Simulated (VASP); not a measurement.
Here is the system:

```
BiVO4
1.0
   -2.56771     2.56771     5.81114
    2.56771    -2.56771     5.81114
    2.56771     2.56771    -5.81114
V Bi O
2 2 8
Cartesian
 -0.00383  -0.02702   5.78032
  2.55752   0.01230   2.91172
 -0.00733   0.00906  -0.00144
 -0.01083   2.54204   2.90527
  3.30917   1.28275  -0.90855
  3.85860   0.73293   2.00743
 -0.73118   1.29464   4.89571
  1.31235  -0.74250   2.01151
  1.83424   1.31126   3.81939
  1.27966   1.85001   0.92482
  3.30459  -1.27791   3.83343
  1.27103   0.71560   6.68720
```

All values below come from PBE GGA, VASP's PBE PAW potentials (set 64) (plane waves; VASP). Numerical set-up: EDIFF = 1E-03, 400 eV cut-off, 4×4×4 Γ-centred mesh shifted by (0.5, 0.5, 0.5), Gaussian smearing of 0.010 eV, potentials V_sv Bi_d O.

At this cut-off the stress carries a Pulay error, which pulls relaxed volumes low.

Question: The ions are relaxed. What does this cell relax into?

Answer: 
```
BiVO4
1.0
   -2.56771     2.56771     5.81114
    2.56771    -2.56771     5.81114
    2.56771     2.56771    -5.81114
V Bi O
2 2 8
Direct
  0.49882   0.49849   0.99885
  0.25120   0.75105   0.50085
  0.00014   0.99896   0.99974
  0.74965   0.25043   0.49954
  0.16971   0.56147   0.89047
  0.31028   0.92125   0.88932
  0.66947   0.27829   0.10767
  0.03038   0.42399   0.11169
  0.58079   0.68752   0.61025
  0.43918   0.33006   0.61065
  0.08265   0.97159   0.39318
  0.71772   0.82690   0.38779
```
Space group P-1 (2), at a tolerance of 0.03 Å.

Question: How much energy does the relaxation gain?

Answer: The energy (σ→0) changes by -3.8 meV/atom, in 25 ionic steps.

```
step  E(σ→0) (eV)  max force (eV/Å)  pressure (GPa)  volume (Å³)
----  -----------  ----------------  --------------  -----------
1        -89.0915             1.274           -1.12       153.25
2        -89.0626             1.773           -1.80       153.25
3        -89.1209             0.229           -1.77       153.25
4        -89.1209             0.232           -1.72       153.25
5        -89.1300             0.166           -1.87       153.25
6        -89.1321             0.333           -1.94       153.25
7        -89.1355             0.195           -1.96       153.25
8        -89.1354             0.081           -2.01       153.25
9        -89.1354             0.104           -1.97       153.25
10       -89.1359             0.151           -1.97       153.25
11       -89.1360             0.059           -1.90       153.25
12       -89.1359             0.114           -1.96       153.25
13       -89.1359             0.072           -1.96       153.25
14       -89.1359             0.099           -1.97       153.25
15       -89.1359             0.085           -1.97       153.25
16       -89.1364             0.076           -2.06       153.25
17       -89.1364             0.066           -1.93       153.25
18       -89.1365             0.064           -1.95       153.25
19       -89.1366             0.083           -1.92       153.25
20       -89.1370             0.046           -1.96       153.25
21       -89.1370             0.058           -1.99       153.25
22       -89.1370             0.046           -1.99       153.25
23       -89.1370             0.054           -1.98       153.25
24       -89.1372             0.031           -1.95       153.25
25       -89.1372             0.028           -2.01       153.25
```

The structure comes from a computed database's VBiO4 entry; how it stands against other phases isn't given here. In the starting cell atoms are displaced from their ideal sites. This run relaxes the ions in a fixed cell. The k-mesh is coarse (spacing up to 0.43 per Å, 2π included), so the numbers may not be converged in it. The run is one of a series of settings (EDIFF = 1E-03, EDIFFG = -0.03, IBRION = 2, NSW = 50 against the base run), some of them coarse on purpose. The run is not spin-polarised, so no magnetic state was tried.
